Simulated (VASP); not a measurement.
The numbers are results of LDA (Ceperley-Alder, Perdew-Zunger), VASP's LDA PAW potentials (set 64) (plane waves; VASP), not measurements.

The input files of a VASP run:

**KPOINTS**
```
k-points along high-symmetry lines
10
Line-mode
Reciprocal
  0.000000   0.000000   0.000000 ! GAMMA
  0.000000   0.500000   0.000000 ! X

  0.000000   0.500000   0.000000 ! X
  0.500000   0.500000   0.000000 ! M

  0.500000   0.500000   0.000000 ! M
  0.000000   0.000000   0.000000 ! GAMMA

  0.000000   0.000000   0.000000 ! GAMMA
  0.000000   0.000000   0.500000 ! Z

  0.000000   0.000000   0.500000 ! Z
  0.000000   0.500000   0.500000 ! R

  0.000000   0.500000   0.500000 ! R
  0.500000   0.500000   0.500000 ! A

  0.500000   0.500000   0.500000 ! A
  0.000000   0.000000   0.500000 ! Z

  0.000000   0.500000   0.000000 ! X
  0.000000   0.500000   0.500000 ! R

  0.500000   0.500000   0.000000 ! M
  0.500000   0.500000   0.500000 ! A
```

INCAR:
```
SYSTEM = CdHgSe2
PREC = Accurate
ENCUT = 400
EDIFF = 1E-7
NELM = 100
ALGO = Normal
LREAL = .FALSE.
LASPH = .TRUE.
ISMEAR = 0
SIGMA = 0.05
LMAXMIX = 6
LWAVE = .FALSE.
LCHARG = .FALSE.
LORBIT = 11
ICHARG = 11
```

POSCAR:
```
CdHgSe2
12.0775810
  0.3544726955   0.0000000000   0.0000000000
  0.0000000000   0.3544726955   0.0000000000
  0.0000000000   0.0000000000   0.4999999811
Cd Hg Se
1 1 2
Cart
  0.1772363477   0.1772363477   0.2499999906
  0.0000000000   0.0000000000   0.0000000000
  0.0000000000   0.1772363477   0.1265073105
  0.1772363477   0.0000000000   0.3734926706
```

POTCAR, in this order: Cd Hg Se (LDA.64 set). Program: vasp_std. Read from the step before: CHGCAR.

The run wrote:

### OSZICAR
```
       N       E                     dE             d eps       ncg     rms          rms(c)
DAV:   1     0.216662765765E+03    0.21666E+03   -0.15105E+04  3960   0.120E+03
DAV:   2    -0.944388119975E+00   -0.21761E+03   -0.21244E+03  4512   0.323E+02
DAV:   3    -0.117378696441E+02   -0.10793E+02   -0.10756E+02  4536   0.725E+01
DAV:   4    -0.118283771958E+02   -0.90508E-01   -0.90216E-01  4314   0.641E+00
DAV:   5    -0.118292584855E+02   -0.88129E-03   -0.88046E-03  4608   0.549E-01
DAV:   6    -0.118292713177E+02   -0.12832E-04   -0.12827E-04  4440   0.613E-02
DAV:   7    -0.118292716188E+02   -0.30111E-06   -0.30119E-06  4616   0.792E-03
DAV:   8    -0.118292716272E+02   -0.83724E-08   -0.82623E-08  3104   0.113E-03
   1 F= -.11829272E+02 E0= -.11827791E+02  d E =-.296029E-02
```

### OUTCAR
```
 val. band max:        1.3673078962   @ k =   0.0000   0.0000   0.0000

 cond. band min:       1.5527422979   @ k =   0.0000   0.0000   0.0556



 k-point     1 :       0.0000    0.0000    0.0000
  band No.  band energies     occupation
      1     -11.8200      2.00000
      2     -11.2223      2.00000
      3      -6.8026      2.00000
      4      -6.8026      2.00000
      5      -6.6558      2.00000
      6      -6.6359      2.00000
      7      -6.4812      2.00000
      8      -5.3639      2.00000
      9      -5.3639      2.00000
     10      -5.1744      2.00000
     11      -4.9577      2.00000
     12      -4.8268      2.00000
     13      -3.3956      2.00000
     14      -0.8351      2.00000
     15      -0.8351      2.00000
     16       1.0165      2.00000
     17       1.3445      1.72085
     18       1.3673      1.33865
     19       1.3673      1.33865
     20       4.2129      0.00000
     21       4.5340      0.00000
     22       6.9470      0.00000

 k-point     2 :       0.0000    0.0556    0.0000
  band No.  band energies     occupation
      1     -11.8114      2.00000
      2     -11.2225      2.00000
      3      -6.8020      2.00000
      4      -6.8017      2.00000
      5      -6.6510      2.00000
      6      -6.6321      2.00000
      7      -6.4833      2.00000
      8      -5.3694      2.00000
      9      -5.3638      2.00000
     10      -5.1653      2.00000
     11      -4.9450      2.00000
     12      -4.8309      2.00000
     13      -3.4009      2.00000
     14      -0.8997      2.00000
     15      -0.8141      2.00000
     16       0.6877      2.00000
     17       1.3026      1.97668
     18       1.3570      1.53425
     19       1.6742      0.00000
     20       4.2812      0.00000
     21       4.5991      0.00000
     22       6.8756      0.00000

 k-point     3 :       0.0000    0.1111    0.0000
  band No.  band energies     occupation
      1     -11.7859      2.00000
      2     -11.2232      2.00000
...
```

The density is held fixed in this step, so its total energy and stress have no physical meaning. The "val. band max" and "cond. band min" lines don't bound a real gap: the 36 electrons would fill 18 bands, but bands 18 and 19 touch at Γ (1.3673 eV) and are both partly filled there, so this run gives no band gap. Unless said otherwise, spin-orbit coupling is left out, though it shifts the bands of the heavy elements here.

The structure comes from a computed database's CdHgSe2 entry (P-4m2); how it stands against other phases isn't given here. It was relaxed first, which changed the volume by -6 %.
